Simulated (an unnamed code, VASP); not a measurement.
## Cross-check of ZrN (ZrN strained to the junction's net) between VASP and the unnamed code

Aim: how closely do two programs agree when they are given the same cell, functional and k mesh? The cell is generated by rule, not measured, and may not be a known phase. The structure shown is the end of the unnamed-code relaxation below.

Method: plane waves, with VASP 6.6.1 beside it; PBE with D3(BJ), in the unnamed code.

### 1. The structure

It takes space group R-3m (No. 166, trigonal). The conventional cell has a = 3.230 Å, b = 3.230 Å, c = 7.883 Å, α = 90.00°, β = 90.00°, γ = 120.00°. Zr has 6 N at 2.28 Å nearest. N has 6 Zr at 2.28 Å nearest. Farther neighbours and most contacts between anions are not listed.

### 2. The unnamed code: relaxation, PBE with D3(BJ)

The unnamed code runs on its default PAW (the set named soft_2) files.

This run makes the geometry at which the two programs are then compared.

Input file input.yaml:

```yaml
crystal:
  lattice:
    - [3.23, 0.0, 0.0]
    - [-1.615, 2.7972620542, 0.0]
    - [0.0, 0.0, 8.0063410068]
  atoms:
    - { symbol: Zr, position: [0.0, 0.0, 0.0] }
    - { symbol: "N", position: [0.3333333333, 0.6666666667, 0.1666666667] }
    - { symbol: Zr, position: [0.6666666667, 0.3333333333, 0.3333333333] }
    - { symbol: "N", position: [0.0, 0.0, 0.5] }
    - { symbol: Zr, position: [0.3333333333, 0.6666666667, 0.6666666667] }
    - { symbol: "N", position: [0.6666666667, 0.3333333333, 0.8333333333] }
kpoints:
  mp_grid: { grid: [12, 12, 4] }
scf:
  occupations: { method: fermi_dirac, width: 0.1 }
  max_iter: 150
hamiltonian:
  xc: pbe
  dispersion: d3bj
relax:
  f_tol: 0.01
  max_steps: 40
  cell: { fix: [a, b, angles] }
```

Run with:

```bash
$ dft run input.yaml --threads 4 --pin off --max-ram 12288MiB --backend cpu --events-out ev --progress --plain --runs-dir out
```

Numbers of over 12 decimals in the logs are rounded to 6 here.

Log:

```text
Engine: dft, aarch64-unknown-linux-gnu
Pseudopotentials: kind: paw
Pseudopotential: Zr, paw, valence charge 12, recommended cutoff 420 eV (normal), Zr.paw
Pseudopotential: N, paw, valence charge 5, recommended cutoff 420 eV (normal), N.paw
Functional definition: PBE
  parameter kappa = 0.804
  parameter beta = 0.066725
  exchange = pbe_x(kappa = kappa, mu = beta*pi^2/3)
  correlation = pbe_c(beta = beta)
Crystal: 6 atoms, lattice volume = 72.339 Å³
Basis set: ecut = 420 eV, 1443 PW (Γ), exchange–correlation on 48×48×108 points (8 copies of the dense FFT grid, shifted against one another)
Bands: 32, of which v1, the nominal top of the filled ones, is band 26 counted from 1 (25 counted from 0)
Symmetry: 36 space group operations
Space group: R-3m (ITA 166), of the structure as read, at distance tolerance 4.2e-5 Å
k-points: 69 of 576
Non-local potential: Zr, projectors of the file, l = 0: 3, l = 1: 2, l = 2: 2, l = 3: 2
Non-local potential: N, projectors of the file, l = 0: 2, l = 1: 2, l = 2: 1
PAW form: soft (Blöchl's): semilocal exchange-correlation on the pseudo side does not see the compensation charge
PAW one-centre angular grid: Zr, 590 points (default); XC on 64 Gauss nodes
PAW one-centre angular grid: N, 110 points (default); XC on 64 Gauss nodes
Initial density: superposition of atomic densities (neutral atoms: chi_scale 0, normalization atom), corrected by the library's trained network
Initial wavefunctions: pseudopotential atomic-orbital guess
Functional: x = pbe(κ = 0.804, μ = 0.219515), c = pbe(β = 0.066725)
SCF iter   1: F=—  HF=-13716.517576 eV  |F-HF|=—  |Δ(HF+E_count)|=         —  Δρ=1.24e-3  dr2=1.16e-3  ethr=1.77e-3  ⟨swp⟩=4.7  Hψ=8418  notcnv=0
preconditioner: auto → Kerker (q_TF=auto, 2.574 Å⁻¹)  [metal: Δε(μ)=0.104 eV  Ē_g=17.405 eV  σ=0.100 eV  W_gap=0.24  n_scr=24 (ndim 8)  ℏωp=29.3 eV  f_vac=0.000  D(μ)=1.88/eV (n_scr^D=4)]
SCF iter   2: F=—  HF=-13716.515728 eV  |F-HF|=—  |Δ(HF+E_count)|=   1.85e-3  Δρ=4.35e-4  dr2=6.75e-5  ethr=2.27e-6  ⟨swp⟩=2.0  Hψ=4513  notcnv=0
SCF iter   3: F=—  HF=-13716.515794 eV  |F-HF|=—  |Δ(HF+E_count)|=   6.62e-5  Δρ=2.20e-4  dr2=1.85e-5  ethr=1.32e-7  ⟨swp⟩=2.1  Hψ=2919  notcnv=0
SCF iter   4: F=—  HF=-13716.515810 eV  |F-HF|=—  |Δ(HF+E_count)|=   1.64e-5  Δρ=3.40e-5  dr2=4.51e-7  ethr=3.62e-8  ⟨swp⟩=2.7  Hψ=4004  notcnv=0
iter 5 did not close the SCF: its close was put off for the readings that it lacked (scf_convergence_deferred on its scf_iter line)
SCF iter   5: F=-13716.515811 eV  HF=-13716.515811 eV  |F-HF|=3.81e-8  |Δ(HF+E_count)|=   2.24e-7  Δρ=1.01e-5  dr2=7.70e-8  ethr=8.85e-10  ⟨swp⟩=2.0  Hψ=3357  notcnv=0
SCF iter   6: F=-13716.515811 eV  HF=-13716.515811 eV  |F-HF|=6.22e-10  |Δ(HF+E_count)|=   6.25e-9  Δρ=2.44e-6  dr2=2.88e-9  ethr=1.51e-10  ⟨swp⟩=2.0  Hψ=7142  notcnv=0
SCF 1 converged in 6 iterations: F = -13716.515811 eV  dr2 = 2.88e-9
  greatest PAW one-centre occupation: 0.996 electrons in one spin orbital (limit 2), on the Zr atom at site 4 (counted from 0), in its partial waves of l = 0
relax step   1: F+E_penalty+E_count = -13716.51581064 eV  Δ(F+E_penalty+E_count) = +0.000e0 eV  max|allowed force component| = 2.860e-27 eV/Å  Δτ_max = 0.0000 Å  P = -4.439 GPa  Ω = 72.339 Å³  fix = [a, b, alpha, beta, gamma]  reactions: a -3.434, b -3.434 GPa  (6 SCF iters, dr2 threshold 1.00e-7 eV, accepted)
[...]
relax step   3: F+E_penalty+E_count = -13716.54061522 eV  Δ(F+E_penalty+E_count) = -2.480e-2 eV  max|allowed force component| = 2.407e-29 eV/Å  Δτ_max = 0.0000 Å  P = -0.655 GPa  Ω = 71.270 Å³  energy of the carried Pulay correction = +2.457e-3 eV  fix = [a, b, alpha, beta, gamma]  reactions: a -0.887, b -0.887 GPa  (7 SCF iters, accepted)
[...]
relax step   4: F+E_penalty+E_count = -13716.54071054 eV  Δ(F+E_penalty+E_count) = -9.532e-5 eV  max|allowed force component| = 1.567e-26 eV/Å  Δτ_max = 0.0000 Å  P = -0.534 GPa  Ω = 71.237 Å³  energy of the carried Pulay correction = +2.533e-3 eV  fix = [a, b, alpha, beta, gamma]  reactions: a -0.804, b -0.804 GPa  (3 SCF iters, dr2 threshold 9.26e-8 eV, accepted)
[...]
relax step   5: F+E_penalty+E_count = -13716.53861421 eV  Δ(F+E_penalty+E_count) = +2.096e-3 eV  max|allowed force component| = 2.084e-28 eV/Å  Δτ_max = 0.0000 Å  P = -0.582 GPa  Ω = 71.237 Å³  fix = [a, b, alpha, beta, gamma]  reactions: a -0.832, b -0.832 GPa  stress off target by 8.18e-2 GPa on what of the cell is left free  SCF on the basis re-selected at this cell (its energy is not comparable with the rows above)  (5 SCF iters)
[...]
relax step   6: F+E_penalty+E_count = -13716.53864935 eV  Δ(F+E_penalty+E_count) = -3.514e-5 eV  max|allowed force component| = 2.238e-27 eV/Å  Δτ_max = 0.0000 Å  P = -0.532 GPa  Ω = 71.223 Å³  energy of the carried Pulay correction = +3.168e-5 eV  fix = [a, b, alpha, beta, gamma]  reactions: a -0.798, b -0.798 GPa  (3 SCF iters, dr2 threshold 1.67e-8 eV, accepted)
[...]
relax step   7: F+E_penalty+E_count = -13716.53862758 eV  Δ(F+E_penalty+E_count) = +2.177e-5 eV  max|allowed force component| = 4.543e-28 eV/Å  Δτ_max = 0.0000 Å  P = -0.532 GPa  Ω = 71.223 Å³  fix = [a, b, alpha, beta, gamma]  reactions: a -0.798, b -0.798 GPa  stress off target by 6.68e-4 GPa on what of the cell is left free  SCF on the basis re-selected at this cell (its energy is not comparable with the rows above)  (4 SCF iters)
basis re-selected at this cell: Δ(F+E_penalty+E_count) = +2.177e-5 eV, ΔP = -0.000 GPa vs the last step (what re-selecting the basis moved, of the pressure what is left beyond the Pulay correction that the steps carried, after the strain that the cell walked since its last selection, with what the two solves' SCF thresholds leave and, on support functions, any second-order correction that the steps lacked; it is no m [...]
SCF converged after 4 iterations
Free energy (F): -13716.538628 eV
Harris-Foulkes:  -13716.538628 eV  (|F-HF|=1.46e-11)
Internal energy: -13716.478090 eV  (E = F + TS)
E sigma→0 (E₀):  -13716.508359 eV
Entropy (-TS):   -0.060537 eV (-10.090 meV/atom)
Fermi energy:    17.952859 eV
--- Per-component energies (eV) ---
  E_band       = -63.793686
  E_kinetic    = 1406.160892
  E_local      = -1842.917780  (includes V_loc(G=0)·N_el)
  E_nonlocal   = 369.640735
  E_hartree    = 556.099260
  E_xc         = -673.885717
  E_vxc        = -813.699475  (∫ρ·V_xc dr)
  E_paw        = -9241.544977  (= ΣΔE_a)
  E_vpaw       = -295.176912  (= ΣTr[D̂ρ^β])
  E_aug_tail   = 0.000351  (compensation charges beyond the density's cutoff)
  E_ewald      = -4287.434214
  E_disp       = -2.596640  (pairwise vdW)
  E_smearing   = -0.060537  (= −TS)
  E_closure    = 0.000000  (closes the sum)
  Σ components = -13716.538628   (vs F -13716.538628, Δ=0.00e0)
--- Forces (eV/Å), atoms counted from 1 ---
  atom   1  Zr    -0.00000000     0.00000000     0.00000000
  atom   2  N      0.00000000     0.00000000     0.00000000
  atom   3  Zr     0.00000000     0.00000000     0.00000000
  atom   4  N     -0.00000000     0.00000000     0.00000000
  atom   5  Zr     0.00000000     0.00000000     0.00000000
  atom   6  N      0.00000000    -0.00000000     0.00000000
  max |Σ_I F_I| component: 5.71e-28 eV/Å
--- Stress (GPa, compression-positive) ---
       -0.798291      -0.000000      -0.000000
        0.000000      -0.798291      -0.000000
       -0.000000      -0.000000      -0.000668
  P = ⅓ Tr σ = -0.5324 GPa (-5.324 kbar)
--- Relaxed structure (5 steps of the walk, 4 accepted, 2 SCFs on fresh bases) ---
  F+E_penalty+E_count = -13716.53862758 eV   max|allowed force component| = 4.543e-28 eV/Å   (the final SCF, on the basis selected at the relaxed cell)
  cell:  # Å, volume = 71.2232 Å³
    - [3.230000, 0, 0]
    - [-1.615000, 2.797262, 0]
    - [0, 0, 7.882898]
  atoms:
    - { symbol: Zr, position: [0, 0, 0] }
    - { symbol: N, position: [0.333333, 0.666667, 0.166667] }
    - { symbol: Zr, position: [0.666667, 0.333333, 0.333333] }
    - { symbol: N, position: [0, 0, 0.500000] }
    - { symbol: Zr, position: [0.333333, 0.666667, 0.666667] }
    - { symbol: N, position: [0.666667, 0.333333, 0.833333] }
```

Run time: 10 s. Hardware: 4 threads of Arm Neoverse V2, shared host; peak memory 0.47 GiB.

Reading the cycles: dr2 is the Hartree energy of the density residual (eV), the measure of convergence; HF is the Harris–Foulkes estimate of the energy, which meets the free energy F at convergence.

### 3. VASP: single point, PBE with D3(BJ)

The same cell, functional, mesh and smearing now go to VASP, with its own data sets.

Lines of VASP's logs that name or quote its potential files are left out.

Input file INCAR:

```
SYSTEM = ZrN
PREC = Accurate
ENCUT = 600
EDIFF = 1E-06
NELM = 120
ISMEAR = -1
SIGMA = 0.1
LREAL = .FALSE.
ALGO = Normal
GGA = PE
IVDW = 12
NBANDS = 31
LASPH = .TRUE.
LORBIT = 11
LWAVE = .FALSE.
LCHARG = .FALSE.
ISIF = 2
GGA_COMPAT = .FALSE.
KPAR = 2
```

Input file POSCAR:

```
ZrN
1.0
    3.2300000000      0.0000000000      0.0000000000
   -1.6150000000      2.7972620542      0.0000000000
    0.0000000000      0.0000000000      7.8828976069
Zr N
3 3
Direct
    0.0000000000      0.0000000000      0.0000000000
    0.6666666667      0.3333333333      0.3333333333
    0.3333333333      0.6666666667      0.6666666667
    0.3333333333      0.6666666667      0.1666666667
    0.0000000000      0.0000000000      0.5000000000
    0.6666666667      0.3333333333      0.8333333333
```

Input file KPOINTS:

```
Automatic mesh
0
Gamma
12 12 4
0 0 0
```

Potentials, in the order of the species: Zr_sv and N (PBE family, release 64).

Run with:

```bash
$ mpirun -np 2 vasp_std
```

Log:

```text
[banner, memory and clock lines left out]
running    2 mpi-ranks, on    1 nodes
 distrk:  each k-point on    1 cores,    2 groups
 distr:  one band on    1 cores,    1 groups

 POSCAR found type information on POSCAR ZrN
 POSCAR found :  2 types and       6 ions
 LDA part: xc-table for (Slater+PW92), standard interpolation
 POSCAR, INCAR and KPOINTS ok, starting setup
 FFT: planning ... GRIDC
 FFT: planning ... GRID_SOFT
 FFT: planning ... GRID
 WAVECAR not read
 entering main loop
       N       E                     dE             d eps       ncg     rms          rms(c)
DAV:   1     0.543573579259E+03    0.54357E+03   -0.30718E+04  4278   0.188E+03
DAV:   2    -0.248258914723E+02   -0.56840E+03   -0.55493E+03  5096   0.504E+02
DAV:   3    -0.692761548020E+02   -0.44450E+02   -0.44067E+02  6733   0.126E+02
DAV:   4    -0.714540354089E+02   -0.21779E+01   -0.21751E+01  6331   0.235E+01
DAV:   5    -0.715036325388E+02   -0.49597E-01   -0.49592E-01  5920   0.361E+00    0.388E+01
DAV:   6    -0.611872130684E+02    0.10316E+02   -0.64097E+01  4984   0.406E+01    0.166E+01
DAV:   7    -0.611541911441E+02    0.33022E-01   -0.56407E+00  6733   0.108E+01    0.952E+00
DAV:   8    -0.611342781660E+02    0.19913E-01   -0.31889E-01  5124   0.381E+00    0.967E-01
DAV:   9    -0.611239151282E+02    0.10363E-01   -0.13005E-01  5867   0.149E+00    0.668E-01
DAV:  10    -0.611233242480E+02    0.59088E-03   -0.16411E-02  5368   0.858E-01    0.173E-01
DAV:  11    -0.611234061491E+02   -0.81901E-04   -0.65431E-04  6584   0.193E-01    0.460E-02
DAV:  12    -0.611233821194E+02    0.24030E-04   -0.52997E-05  5844   0.418E-02    0.913E-03
DAV:  13    -0.611233825226E+02   -0.40321E-06   -0.21533E-06  4138   0.996E-03
   1 F= -.63719246E+02 E0= -.63688995E+02  d E =-.605020E-01
```

Hardware: 2 MPI ranks of Intel Xeon Platinum 8259CL at 2.50GHz (Skylake/Cascade Lake), shared host.

OUTCAR, selected parts (step 3):

```text
ion  position               nearest neighbor table
   1  0.000  0.000  0.000-   4 2.28   6 2.28   4 2.28   6 2.28   6 2.28   4 2.28   2 3.22   3 3.22
                             3 3.22   2 3.22   3 3.22   2 3.22
   2  0.667  0.333  0.333-   4 2.28   4 2.28   5 2.28   4 2.28   5 2.28   5 2.28   1 3.22   1 3.22
                             1 3.22   3 3.22   3 3.22   3 3.22
   3  0.333  0.667  0.667-   6 2.28   6 2.28   5 2.28   6 2.28   5 2.28   5 2.28   1 3.22   1 3.22
                             1 3.22   2 3.22   2 3.22   2 3.22
   4  0.333  0.667  0.167-   2 2.28   2 2.28   1 2.28   2 2.28   1 2.28   1 2.28
   5  0.000  0.000  0.500-   2 2.28   3 2.28   3 2.28   2 2.28   2 2.28   3 2.28
   6  0.667  0.333  0.833-   3 2.28   3 2.28   1 2.28   3 2.28   1 2.28   1 2.28

  LATTYP: Found a hexagonal cell.
 ALAT       =     3.2300000000
 C/A-ratio  =     2.4405255749

 Subroutine GETGRP returns: Found 12 space group operations
 (whereof 12 operations were pure point group operations)

The static configuration has the point symmetry D_3d.

 Found     69 irreducible k-points:

   k-points           NKPTS =     69   k-points in BZ     NKDIM =     69   number of bands    NBANDS=     31

   dimension x,y,z NGX =    28 NGY =   28 NGZ =   64
   dimension x,y,z NGXF=    56 NGYF=   56 NGZF=  128

   ENCUT  =  600.0 eV  44.10 Ry    6.64 a.u.   6.45  6.45 15.74*2*pi/ulx,y,z

   NELECT =      51.0000    total number of electrons

 k-points in reciprocal lattice and weights: Automatic mesh
   0.00000000  0.00000000  0.00000000       0.002
   0.08333333  0.00000000  0.00000000       0.010
   0.16666667  0.00000000  0.00000000       0.010
   0.25000000  0.00000000  0.00000000       0.010
   0.33333333  0.00000000  0.00000000       0.010
   0.41666667  0.00000000  0.00000000       0.010
   0.50000000  0.00000000  0.00000000       0.005
   0.08333333  0.08333333  0.00000000       0.010
   0.16666667  0.08333333  0.00000000       0.021
[...]
0.33333333  0.25000000  0.50000000       0.021
   0.33333333  0.33333333  0.50000000       0.003

 average (electrostatic) potential at core
       1 -72.0820       2 -72.0820       3 -72.0820       4 -57.3820       5 -57.3820
       6 -57.3820

 E-fermi :  12.1544

 k-point     1 :       0.0000    0.0000    0.0000
  band No.  band energies     occupation
    ...
     23       9.4763      2.00000
     24       9.4945      2.00000
     25      11.7396      1.96889
     26      11.7396      1.96889
     27      11.7902      1.94891
     28      13.5659      0.00000
     29      13.5659      0.00000
     30      13.7797      0.00000
     31      13.7798      0.00000

 k-point     2 :       0.0833    0.0000    0.0000
  band No.  band energies     occupation
    ...
     23       9.1704      2.00000
     24       9.1975      2.00000
     25      11.7511      1.96518
     26      12.0338      1.53900
     27      12.0611      1.43527
     28      12.7441      0.00548
     29      13.3081      0.00002
     30      13.8015      0.00000
     31      14.0528      0.00000

 k-point     3 :       0.1667    0.0000    0.0000
  band No.  band energies     occupation
    ...
     22       7.6803      2.00000
     23       8.4861      2.00000
     24       8.6286      2.00000
     25      11.6541      1.98665
     26      11.7517      1.96497
     27      12.6893      0.00946
     28      12.7114      0.00759
     29      13.4216      0.00001
     30      13.7247      0.00000
     31      14.7790      0.00000

 Edisp (eV)   -2.59586

  Total      -0.28270    -0.28270     0.07186     0.00000     0.00000     0.00000
  in kB      -6.35931    -6.35931     1.61650     0.00000     0.00000     0.00000
  external pressure =       -3.70 kB  Pullay stress =        0.00 kB

  energy-cutoff  :      600.00
  volume of cell :       71.22
      direct lattice vectors                 reciprocal lattice vectors
     3.230000000  0.000000000  0.000000000     0.309597523  0.178746213  0.000000000
    -1.615000000  2.797262054  0.000000000     0.000000000  0.357492427  0.000000000
     0.000000000  0.000000000  7.882897607     0.000000000  0.000000000  0.126856906

 POSITION                                       TOTAL-FORCE (eV/Angst)
 -----------------------------------------------------------------------------------
      0.00000      0.00000      0.00000         0.000000     -0.000000      0.000000
      1.61500      0.93242      2.62763        -0.000000      0.000000     -0.000000
     -0.00000      1.86484      5.25527        -0.000000     -0.000000      0.000000
     -0.00000      1.86484      1.31382         0.000000     -0.000000      0.000000
      0.00000      0.00000      3.94145         0.000000     -0.000000      0.000000
      1.61500      0.93242      6.56908        -0.000000      0.000000     -0.000000
 -----------------------------------------------------------------------------------
    total drift:                               -0.000000      0.000000      0.000000

  FREE ENERGIE OF THE ION-ELECTRON SYSTEM (eV)
  ---------------------------------------------------
  free  energy   TOTEN  =       -63.7192459837 eV

  energy  without entropy=      -63.6587439949  energy(sigma->0) =      -63.68899499

 total charge
# of ion       s       p       d       tot
------------------------------------------
    1        2.163   6.035   1.691   9.890
    2        2.163   6.035   1.691   9.890
    3        2.163   6.035   1.691   9.890
    4        1.241   2.476   0.000   3.717
    5        1.241   2.476   0.000   3.717
    6        1.241   2.476   0.000   3.717
--------------------------------------------------
tot         10.212  25.535   5.073  40.820

[... 3 further parts left out ...]
```

The run ends at a pressure of -0.37 GPa.

### 4. Comparison

Known differences besides the potentials themselves: the cutoff is 420 eV in the unnamed code and 600 eV in VASP; the unnamed code's pressure holds a Pulay correction, VASP's none. Total energies have different zeros and are not compared.

Compared:

| quantity | unnamed code | VASP | difference |
| --- | --- | --- | --- |
| pressure (GPa) | -0.53 | -0.37 | -0.16 |

### 5. What came out

* difference in pressure (single point, PBE with D3(BJ)): -0.16 GPa

**Reading.** The difference in pressure is -0.16 GPa (single point, PBE with D3(BJ)), within the 1 GPa picked in this series as the mark of a large difference. How closely two codes agree says nothing of how well the functional describes the real material.

[Lines on the potential files, build, host, timing and source positions are cut from VASP's logs without a mark.]

[Logs are printed without paths, hosts, clocks, repeated set-up lines and the standing remarks that a program may print on its own settings, such as how far it seeks lower states.]

[Hosts, paths, dates, database ids (printed as entryN), source tags and the programs' standing remarks are cut or masked in the printed files.]

[VASP runs that did not converge can be left out without a line of their own.]
